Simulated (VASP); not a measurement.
Level of theory: PBEsol GGA, VASP's PBE PAW potentials (set 64) (plane waves; VASP).

A VASP calculation is set up with these files.

### POSCAR
```
AlB2
1
    1.4989123012    -2.5961918021    -0.0000000000
    1.4989123012     2.5961918021    -0.0000000000
   -0.0000000000     0.0000000000     3.2711060826
Al B
1 2
Direct
  0.0000000000   0.0000000000   1.0000000000
  0.3333330000   0.6666670000   0.5000000000
  0.6666670000   0.3333330000   0.5000000000
```

**INCAR**
```
LREAL = F   ! projection in real space or not
LORBIT = 11   ! lm-projected
SYSTEM = AlB2
ISMEAR = 0   ! Gaussian
EDIFF = 1E-7   ! SCF stop (eV)
SIGMA = 0.05
ICHARG = 11   ! fixed density
PREC = Accurate
GGA = PS   ! PBEsol
LASPH = T
ALGO = Normal   ! blocked Davidson
ENCUT = 520
LWAVE = F
NELM = 100   ! most electronic steps
LCHARG = F
```

**KPOINTS**
```
k-points along high-symmetry lines
10
Line-mode
Reciprocal
  0.000000   0.000000   0.000000 ! GAMMA
  0.000000   0.500000   0.000000 ! M

  0.000000   0.500000   0.000000 ! M
 -0.333333   0.666667   0.000000 ! K

 -0.333333   0.666667   0.000000 ! K
  0.000000   0.000000   0.000000 ! GAMMA

  0.000000   0.000000   0.000000 ! GAMMA
  0.000000   0.000000   0.500000 ! A

  0.000000   0.000000   0.500000 ! A
  0.000000   0.500000   0.500000 ! L

  0.000000   0.500000   0.500000 ! L
 -0.333333   0.666667   0.500000 ! H

 -0.333333   0.666667   0.500000 ! H
  0.000000   0.000000   0.500000 ! A

  0.000000   0.500000   0.500000 ! L
  0.000000   0.500000   0.000000 ! M

 -0.333333   0.666667   0.500000 ! H
 -0.333333   0.666667   0.000000 ! K
```

POTCAR, in this order: Al B (PBE.64 set). Program: vasp_std. Read from the step before: CHGCAR.

The resulting files:

OSZICAR:
```
       N       E                     dE             d eps       ncg     rms          rms(c)
DAV:   1     0.533718377236E+01    0.53372E+01   -0.38496E+03  1496   0.870E+02
DAV:   2    -0.169460037419E+02   -0.22283E+02   -0.21183E+02  2136   0.118E+02
DAV:   3    -0.172074058098E+02   -0.26140E+00   -0.25786E+00  1848   0.148E+01
DAV:   4    -0.172082956925E+02   -0.88988E-03   -0.88958E-03  2232   0.758E-01
DAV:   5    -0.172082991576E+02   -0.34651E-05   -0.34638E-05  1992   0.345E-02
DAV:   6    -0.172082991894E+02   -0.31771E-07   -0.33172E-07  2208   0.285E-03
   1 F= -.17208299E+02 E0= -.17207734E+02  d E =-.112990E-02
```

OUTCAR:
```
 val. band max:        9.5672454392   @ k =   0.0000   0.2778   0.5000

 cond. band min:       9.6031700687   @ k =  -0.2593   0.5185   0.5000



 k-point     1 :       0.0000    0.0000    0.0000
  band No.  band energies     occupation
      1      -5.7578      2.00000
      2       4.8198      2.00000
      3       8.4875      2.00000
      4       8.4875      2.00000
      5       9.3410      2.00000
      6      13.4662      0.00000
      7      13.4663      0.00000
      8      17.0927      0.00000

 k-point     2 :       0.0000    0.0556    0.0000
  band No.  band energies     occupation
      1      -5.6998      2.00000
      2       4.8791      2.00000
      3       8.1425      2.00000
      4       8.3017      2.00000
      5       9.3874      2.00000
      6      13.4302      0.00000
      7      13.7648      0.00000
      8      17.1881      0.00000

 k-point     3 :       0.0000    0.1111    0.0000
  band No.  band energies     occupation
      1      -5.5259      2.00000
      2       5.0567      2.00000
      3       7.2519      2.00000
      4       7.8505      2.00000
      5       9.5362      1.73493
      6      13.2798      0.00000
      7      14.5510      0.00000
      8      17.4294      0.00000

 k-point     4 :       0.0000    0.1667    0.0000
  band No.  band energies     occupation
      1      -5.2367      2.00000
      2       5.3513      2.00000
      3       6.0744      2.00000
      4       7.3046      2.00000
      5       9.7864      0.00000
      6      13.0185      0.00000
      7      15.6424      0.00000
      8      17.5488      0.00000

 k-point     5 :       0.0000    0.2222    0.0000
  band No.  band energies     occupation
      1      -4.8332      2.00000
      2       4.7866      2.00000
      3       5.7607      2.00000
      4       6.7702      2.00000
      5      10.1284      0.00000
      6      12.7193      0.00000
      7      16.3233      0.00000
      8      16.9047      0.00000
...
```

The density is held fixed in this step, so its total energy and stress have no physical meaning.

The compound is AlB2 in the AlB2 type structure. It was relaxed first. The electron count is odd and the run is not spin-polarised, which forces a metal.
